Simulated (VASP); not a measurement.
# Si (a cell with a defect) in VASP: single point with PBEsol

Aim: the single point of Si (a cell with a defect) with PBEsol.

Program: VASP 6.6.1. These are calculated values, not measurements. Logs are shortened: lines on timing, memory, paths and dates and some standing lists are left out, and cuts for length are marked.

## 1. The cell of the first run

The cell holds a defect, 17 atoms: a = 7.679 Å, b = 7.679 Å, c = 7.679 Å, α = 60.00°, β = 60.00°, γ = 60.00°.

## 2. Single point, PBEsol

INCAR

```
  ALGO = Normal
  EDIFF = 1E-6
  ENCUT = 520
  GGA = PS
  ISIF = 2
  ISMEAR = 0
  LASPH = True
  LCHARG = True
  LELF = True
  LREAL = Auto
  LVHAR = True
  LWAVE = False
  NBANDS = 48
  NELM = 60
  PREC = Accurate
  SIGMA = 0.02
```

KPOINTS

```
k-points
0
Gamma
  2 2 2
```

POSCAR

```
Si
1.0
    0.0000000000      5.4300000000      5.4300000000
    5.4300000000      0.0000000000      5.4300000000
    5.4300000000      5.4300000000      0.0000000000
Si
17
Direct
   -0.0025821363      0.0165430939     -0.0120808471
    0.1079889503      0.1275283610      0.1368974217
   -0.0288125230      0.0099239411      0.5089082873
    0.1151599448      0.1529131676      0.6160457643
   -0.0025799263      0.4980627993     -0.0120819521
    0.1474831492      0.6481255064      0.0562100368
    0.0205295580      0.5211866483      0.4370395028
    0.1151594843      0.6158243094      0.6160451197
    0.4762566298     -0.0231162983      0.0699140884
    0.6268854512      0.1275342541      0.1368998158
    0.5092612339      0.0099231123      0.5089091160
    0.6032059853      0.1038687845      0.6890000921
    0.5158997238      0.4980641805     -0.0120875691
    0.6268880295      0.6086191529      0.1368988950
    0.5092617864      0.4718500000      0.5089080110
    0.6522571823      0.6158227440      0.6160411602
    0.3124694291      0.8131281768      0.5612158379
```

Potentials or basis: VASP PAW PBE potentials, release 64 (Si).

On the command line:

```sh
> cat potpaw_PBE.64/Si/POTCAR > POTCAR
> mpirun -np 1 vasp_std > vasp.out
```

OUTCAR:

```text
EDIFF = 1E-6
   ENCUT = 520
   GGA = PS
   ISIF = 2
   ISMEAR = 0
   LASPH = True
   LREAL = Auto
   NELM = 60
   PREC = Accurate

 ion  position               nearest neighbor table
   1  0.997  0.017  0.988-  10 2.33   2 2.33   4 2.33   6 2.34
   2  0.108  0.128  0.137-   5 2.33   1 2.33   3 2.33   9 2.34
   3  0.971  0.010  0.509-   2 2.33  12 2.34  17 2.41   4 2.48   8 2.48
   4  0.115  0.153  0.616-   1 2.33   7 2.34  17 2.41   3 2.48  11 2.48
   5  0.997  0.498  0.988-  14 2.33   2 2.33   8 2.33   6 2.34
   6  0.147  0.648  0.056-  13 2.34   1 2.34   5 2.34   7 2.39  17 3.10
   7  0.021  0.521  0.437-  16 2.34   8 2.34   4 2.34   6 2.39
   8  0.115  0.616  0.616-   5 2.33   7 2.34  17 2.41   3 2.48  15 2.48
   9  0.476  0.977  0.070-  14 2.34  10 2.34   2 2.34  12 2.39  17 3.08
  10  0.627  0.128  0.137-  13 2.33   1 2.33  11 2.33   9 2.34
  11  0.509  0.010  0.509-  10 2.33  12 2.34  17 2.41  16 2.48   4 2.48
  12  0.603  0.104  0.689-  11 2.34  15 2.34   3 2.34   9 2.39
  13  0.516  0.498  0.988-  14 2.33  10 2.33  16 2.33   6 2.34
  14  0.627  0.609  0.137-  13 2.33   5 2.33  15 2.33   9 2.34
  15  0.509  0.472  0.509-  14 2.33  12 2.34  17 2.41  16 2.48   8 2.48
  16  0.652  0.616  0.616-  13 2.33   7 2.34  17 2.41  11 2.48  15 2.48
  17  0.312  0.813  0.561-   8 2.41   4 2.41  16 2.41  15 2.41  11 2.41   3 2.41   9 3.08   6 3.10

  LATTYP: Found a face centered cubic cell.
 ALAT       =    10.8600000000

  Lattice vectors:

 A1 = (   0.0000000000,   5.4300000000,   5.4300000000)
 A2 = (   5.4300000000,   0.0000000000,   5.4300000000)
 A3 = (   5.4300000000,   5.4300000000,   0.0000000000)

Analysis of symmetry for initial positions (statically):
=====================================================================
 Subroutine PRICEL returns:
 Original cell was already a primitive cell.

 Routine SETGRP: Setting up the symmetry group for a
 face centered cubic supercell.

 Subroutine GETGRP returns: Found  2 space group operations
 (whereof  1 operations were pure point group operations)
 out of a pool of 48 trial point group operations.

The static configuration has the point symmetry C_1 .
 The point group associated with its full space group is C_1h.

Analysis of symmetry for dynamics (positions and initial velocities):
=====================================================================
 Subroutine PRICEL returns:
 Original cell was already a primitive cell.

 Routine SETGRP: Setting up the symmetry group for a
 face centered cubic supercell.

 Subroutine GETGRP returns: Found  2 space group operations
 (whereof  1 operations were pure point group operations)
 out of a pool of 48 trial point group operations.

The dynamic configuration has the point symmetry C_1 .
 The point group associated with its full space group is C_1h.

[... 120 lines left out ...]
   NELECT =      68.0000    total number of electrons
   NUPDOWN=      -1.0000    fix difference up-down
   EMIN   =  10.00;   EMAX   =-10.00  energy-range for DOS
   EFERMI =   0.00;   METHOD = LEGACY
   ISMEAR =     0;   SIGMA  =   0.02  broadening in eV -4-tet -1-fermi 0-gaus
   EFERMI_NEDOS =   21; number of points for ismear=-14 and -15
   IALGO  =     38    algorithm
   IMIX   =      4    mixing-type and parameters
     AMIX     =   0.40;   BMIX     =  1.00
     AMIX_MAG =   1.60;   BMIX_MAG =  1.00
  volume/ion in A,a.u.               =      18.84       127.11
  Fermi-wavevector in a.u.,A,eV,Ry     =   0.976715  1.845724 12.979587  0.953973
  Thomas-Fermi vector in A             =   2.107356
   LORBIT       =      0    0 simple, 1 ext, 2 COOP (PROOUT), +10 PAW based schemes
   GGA     = PS    functional components
   LHFCALC =     F    Hartree Fock is set to
   AEXX    =    0.0000 exact exchange contribution
   IVDW    =     0    specifies the selected vdW correction
   LEPSILON=     F    determine dielectric tensor
   LRPA    =     F    only Hartree local field effects (RPA)
 non-spin polarized calculation
 Gauss-broadening in eV      SIGMA  =   0.02
  energy-cutoff  :      520.00
  volume of cell :      320.21
 maximum number of plane-waves:      8646
 NGX is ok and might be reduce to    60
   NGX = 29   NGY = 29   NGZ = 29

 number of electron      68.0000000 magnetization

 Free energy of the ion-electron system (eV)
  ---------------------------------------------------
  ext. energy  EPLUGINS =         0.00000000
  ---------------------------------------------------
  free energy    TOTEN  =       -93.62950826 eV

  energy without entropy =      -93.62950733  energy(sigma->0) =      -93.62950780

 E-fermi :   6.5519     XC(G=0):  -9.8267

 val. band max:        6.4952817647   @ k =   0.0000   0.0000   0.5000
 cond. band min:       6.6108630086   @ k =   0.0000   0.0000   0.0000
 fundamental gap:      0.1155812439
 Fermi energy:         6.5519478109

 k-point     1 :       0.0000    0.0000    0.0000
  band No.  band energies     occupation
      1      -6.2710      2.00000
      2      -3.8980      2.00000
      3      -3.6795      2.00000
      4      -3.6794      2.00000
      5      -3.4007      2.00000
      6      -2.5665      2.00000
[... 283 lines left out ...]
     45      10.2359      0.00000
     46      10.3454      0.00000
 [bands above 46 left out]

------------------------ aborting loop because EDIFF is reached ----------------------------------------

  FORCE on cell =-STRESS in cart. coord.  units (eV):
  Direction    XX          YY          ZZ          XY          YZ          ZX
  --------------------------------------------------------------------------------------
  -------------------------------------------------------------------------------------
  Total        4.9467359      4.9501787      4.9467359     -0.7745603      0.7745603      0.7734417
  in kB       24.7514029     24.7686295     24.7514029     -3.8755766      3.8755767      3.8699799
  external PRESSURE =      24.7571451 kB  Pullay stress =       0.0000000 kB

 VOLUME and BASIS-vectors are now :
 -----------------------------------------------------------------------------
  energy-cutoff  :      520.00
  volume of cell :      320.21
      direct lattice vectors                 reciprocal lattice vectors
     0.000000000  5.430000000  5.430000000    -0.092081031  0.092081031  0.092081031
     5.430000000  0.000000000  5.430000000     0.092081031 -0.092081031  0.092081031
     5.430000000  5.430000000  0.000000000     0.092081031  0.092081031 -0.092081031

 POSITION                                       TOTAL-FORCE (eV/Angst)
 -----------------------------------------------------------------------------------
      5.45423     10.78038      5.50581         0.002353     -0.000904      0.001676
      1.43583      1.32973      1.27886         0.004404     -0.001078     -0.004404
      2.81726      8.03692      5.32744         0.006170      0.006181     -0.006170
      4.17545      3.97045      1.45564        -0.007418     -0.009486      0.010206
      8.06888     10.78039      8.12047        -0.001676     -0.000904     -0.002353
      3.82454      1.10605      4.32015         0.010466      0.010863     -0.010466
[... 9 lines left out ...]
      6.68902      6.88686      6.88567        -0.010046     -0.006724      0.010046
      7.46269      4.74411      6.11200        -0.002969     -0.003120      0.002969
 -----------------------------------------------------------------------------------
    total drift:                                0.000991     -0.000018     -0.001432

  FREE ENERGIE OF THE ION-ELECTRON SYSTEM (eV)
  ---------------------------------------------------
  free  energy   TOTEN  =       -93.6295082646 eV

  energy  without entropy=      -93.6295073274  energy(sigma->0) =      -93.62950780
```

OSZICAR:

```text
N       E                     dE             d eps       ncg     rms          rms(c)
DAV:   1     0.157924234567E+03    0.15792E+03   -0.26286E+04   576   0.118E+03
DAV:   2    -0.806310103003E+02   -0.23856E+03   -0.22651E+03   704   0.169E+02
DAV:   3    -0.952671991976E+02   -0.14636E+02   -0.14371E+02   744   0.373E+01
DAV:   4    -0.955523953052E+02   -0.28520E+00   -0.28412E+00   704   0.645E+00
DAV:   5    -0.955594086028E+02   -0.70133E-02   -0.70104E-02   736   0.964E-01    0.147E+01
DAV:   6    -0.941495503037E+02    0.14099E+01   -0.12580E+00   688   0.341E+00    0.880E+00
DAV:   7    -0.936281337923E+02    0.52142E+00   -0.12118E+00   696   0.320E+00    0.120E+00
DAV:   8    -0.936296577520E+02   -0.15240E-02   -0.71758E-02   680   0.963E-01    0.495E-01
DAV:   9    -0.936292040917E+02    0.45366E-03   -0.59858E-03   688   0.268E-01    0.204E-01
DAV:  10    -0.936294458484E+02   -0.24176E-03   -0.91153E-04   664   0.100E-01    0.865E-02
DAV:  11    -0.936295021607E+02   -0.56312E-04   -0.12663E-04   688   0.428E-02    0.318E-02
DAV:  12    -0.936295079060E+02   -0.57453E-05   -0.13121E-05   672   0.134E-02    0.729E-03
DAV:  13    -0.936295082646E+02   -0.35862E-06   -0.20153E-06   480   0.513E-03
   1 F= -.93629508E+02 E0= -.93629508E+02  d E =-.937265E-06
```

stdout:

```text
POSCAR found type information on POSCAR Si
 POSCAR found :  1 types and      17 ions
 scaLAPACK will be used
 -----------------------------------------------------------------------------
|                                                                             |
|                                                                             |
|     You enforced a specific xc type in the INCAR file but a different       |
|     I HOPE YOU KNOW WHAT YOU ARE DOING!                                     |
|                                                                             |
 -----------------------------------------------------------------------------

 LDA part: xc-table for (Slater+PW92), standard interpolation
 POSCAR, INCAR and KPOINTS ok, starting setup
 FFT: planning ... GRIDC
 FFT: planning ... GRID_SOFT
 FFT: planning ... GRID
 WAVECAR not read
 entering main loop
```

Wall time 1.7 min (1 thread of Intel Xeon 6975P-C (Granite Rapids), shared host); peak memory 0.44 GiB.

Results:

```yaml
Free_energy: -93.6295 eV
Pressure: 2.5 GPa
Largest_force: 0.018 eV/Å
Band_gap_on_the_k_mesh: 0.12 eV
```

Forces in eV/Å, atoms in the order of the input:
```
Si   0.002 -0.001  0.002
Si   0.004 -0.001 -0.004
Si   0.006  0.006 -0.006
Si  -0.007 -0.009  0.010
Si  -0.002 -0.001 -0.002
Si   0.010  0.011 -0.010
Si   0.000 -0.001  0.000
Si  -0.010 -0.009  0.007
Si   0.000  0.000  0.000
Si   0.003  0.004  0.001
Si   0.006  0.006 -0.008
Si  -0.005 -0.005  0.005
Si  -0.001  0.003  0.001
Si  -0.001  0.004 -0.003
Si   0.008  0.006 -0.006
Si  -0.010 -0.007  0.010
Si  -0.003 -0.003  0.003
```

Caveat: the k points lie up to 0.50 Å⁻¹ apart; the PAW data sets were made with another functional, which shifts forces and pressure a little.
